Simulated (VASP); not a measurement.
All values below come from optB88-vdW, VASP's PBE PAW potentials (set 64) (plane waves; VASP).

Input for VASP

### POSCAR
```
Yb
1
    0.0000000000     2.7400000000     2.7400000000
    2.7400000000     0.0000000000     2.7400000000
    2.7400000000     2.7400000000     0.0000000000
Yb
1
Direct
  0.0000000000   0.0000000000   0.0000000000
```

File KPOINTS:
```
kpoints
0
Gamma
 10 10 10
```

### INCAR
```
# general
SYSTEM   = Yb
PREC     = Accurate
ENCUT    = 520
LREAL    = .FALSE.
LASPH    = .TRUE.

# electronic loop
EDIFF    = 1E-6   # SCF stop (eV)
NELM     = 100
ALGO     = Normal
LMAXMIX  = 6   # l cut-off of mixed one-centre charges

# smearing
ISMEAR   = 1   # Methfessel-Paxton
SIGMA    = 0.1

# functional
GGA      = BO
LUSE_VDW = .TRUE.
AGGAC    = 0.0
PARAM1   = 0.1833333333
PARAM2   = 0.22

# ions
IBRION   = 2   # conjugate gradients
NSW      = 60   # most ionic steps
ISIF     = 3   # ions, shape and volume
EDIFFG   = -0.01

# output
LWAVE    = .FALSE.
LCHARG   = .FALSE.
```

POTCAR, in this order: Yb_2 (PBE.64 set). Program: vasp_std.

What VASP printed:

**OSZICAR**
```
       N       E                     dE             d eps       ncg     rms          rms(c)
DAV:   1     0.541041639285E+01    0.54104E+01   -0.44178E+03   792   0.856E+02
DAV:   2     0.111043434818E+01   -0.43000E+01   -0.42967E+01   904   0.508E+01
DAV:   3     0.107470191283E+01   -0.35732E-01   -0.35675E-01  1096   0.534E+00
DAV:   4     0.107459645667E+01   -0.10546E-03   -0.10546E-03  1000   0.229E-01
DAV:   5     0.107459618497E+01   -0.27170E-06   -0.27162E-06  1080   0.882E-03    0.730E+00
DAV:   6     0.106486740835E+01   -0.97288E-02   -0.15624E-03   880   0.279E-01    0.438E+00
DAV:   7     0.105876217386E+01   -0.61052E-02   -0.43380E-03   848   0.478E-01    0.559E-02
DAV:   8     0.105857085984E+01   -0.19131E-03   -0.23136E-04   856   0.102E-01    0.142E-02
DAV:   9     0.105854777696E+01   -0.23083E-04   -0.36163E-05   856   0.361E-02    0.444E-03
DAV:  10     0.105854800523E+01    0.22827E-06   -0.38623E-06   944   0.149E-02
   1 F= 0.10585480E+01 E0= 0.10586182E+01  d E =0.105855E+01
       N       E                     dE             d eps       ncg     rms          rms(c)
DAV:   1     0.970248037316E+00   -0.88300E-01   -0.13388E+00   752   0.965E+00    0.119E+00
DAV:   2     0.102161606698E+01    0.51368E-01   -0.43113E-02   768   0.188E+00    0.688E-01
DAV:   3     0.104510189244E+01    0.23486E-01   -0.59350E-02   872   0.200E+00    0.289E-01
DAV:   4     0.104521150680E+01    0.10961E-03   -0.11713E-03   752   0.309E-01    0.745E-02
DAV:   5     0.104525129371E+01    0.39787E-04   -0.12914E-04   936   0.867E-02    0.172E-02
DAV:   6     0.104525002737E+01   -0.12663E-05   -0.31566E-06   856   0.158E-02    0.174E-03
DAV:   7     0.104524988733E+01   -0.14004E-06   -0.22624E-07   400   0.397E-03
   2 F= 0.10452499E+01 E0= 0.10453306E+01  d E =-.132981E-01
       N       E                     dE             d eps       ncg     rms          rms(c)
DAV:   1     0.994352186637E+00   -0.50898E-01   -0.84248E-01   752   0.770E+00    0.942E-01
DAV:   2     0.102664054927E+01    0.32288E-01   -0.27073E-02   768   0.150E+00    0.547E-01
DAV:   3     0.104134076216E+01    0.14700E-01   -0.37464E-02   864   0.159E+00    0.232E-01
DAV:   4     0.104139724343E+01    0.56481E-04   -0.83918E-04   760   0.257E-01    0.459E-02
DAV:   5     0.104143393213E+01    0.36689E-04   -0.10823E-04   888   0.830E-02    0.127E-02
DAV:   6     0.104143327704E+01   -0.65510E-06   -0.21662E-06   808   0.141E-02
   3 F= 0.10414333E+01 E0= 0.10416532E+01  d E =-.171147E-01
       N       E                     dE             d eps       ncg     rms          rms(c)
DAV:   1     0.104099205768E+01   -0.44187E-03   -0.73733E-03   752   0.727E-01    0.872E-02
DAV:   2     0.104127082508E+01    0.27877E-03   -0.23474E-04   760   0.141E-01    0.505E-02
DAV:   3     0.104139856897E+01    0.12774E-03   -0.32692E-04   864   0.148E-01    0.217E-02
DAV:   4     0.104139849955E+01   -0.69422E-07   -0.56791E-06   752   0.221E-02
   4 F= 0.10413985E+01 E0= 0.10416302E+01  d E =-.171495E-01
```

File OUTCAR:
```
------------------------ aborting loop because EDIFF is reached ----------------------------------------
  FORCE on cell =-STRESS in cart. coord.  units (eV):
  Direction    XX          YY          ZZ          XY          YZ          ZX
  --------------------------------------------------------------------------------------
  Total       -0.0064378     -0.0064378     -0.0064378      0.0000000      0.0000000     -0.0000000
  in kB       -0.2755894     -0.2755894     -0.2755894      0.0000000      0.0000000     -0.0000000
  external PRESSURE =      -0.2755894 kB  Pullay stress =       0.0000000 kB
  volume of cell :       37.43
      direct lattice vectors                 reciprocal lattice vectors
    -0.000000000  2.654922321  2.654922321    -0.188329427  0.188329427  0.188329427
     2.654922321 -0.000000000  2.654922321     0.188329427 -0.188329427  0.188329427
     2.654922321  2.654922321 -0.000000000     0.188329427  0.188329427 -0.188329427
 POSITION                                       TOTAL-FORCE (eV/Angst)
 -----------------------------------------------------------------------------------
     -0.00000      2.65492      2.65492         0.000000     -0.000000     -0.000000
 -----------------------------------------------------------------------------------
    total drift:                                0.000000      0.000000      0.000000
  FREE ENERGIE OF THE ION-ELECTRON SYSTEM (eV)
  ---------------------------------------------------
  free  energy   TOTEN  =         1.0413984995 eV

  energy  without entropy=        1.0420935281  energy(sigma->0) =        1.04163018

 reached required accuracy - stopping structural energy minimisation
```
(Selected blocks of OUTCAR.)

File CONTCAR:
```
Yb
   1.00000000000000
    -0.0000000000000000    2.6549223206730481    2.6549223206730481
     2.6549223206730481   -0.0000000000000000    2.6549223206730481
     2.6549223206730481    2.6549223206730481   -0.0000000000000000
  Yb
     1
Direct
     1.0000000000000000    0.0000000000000000    0.0000000000000000
```

The 4f electrons are frozen in the core of the lanthanide potential, so the 4f levels are missing from the bands. In divalent Yb this shell is full and carries no moment. Energy and stress use the plane-wave basis of the starting cell.

The solid is elemental Yb, a metal, in the fcc structure. This run relaxes it. Symmetry was kept, so distortions that lower it aren't found.
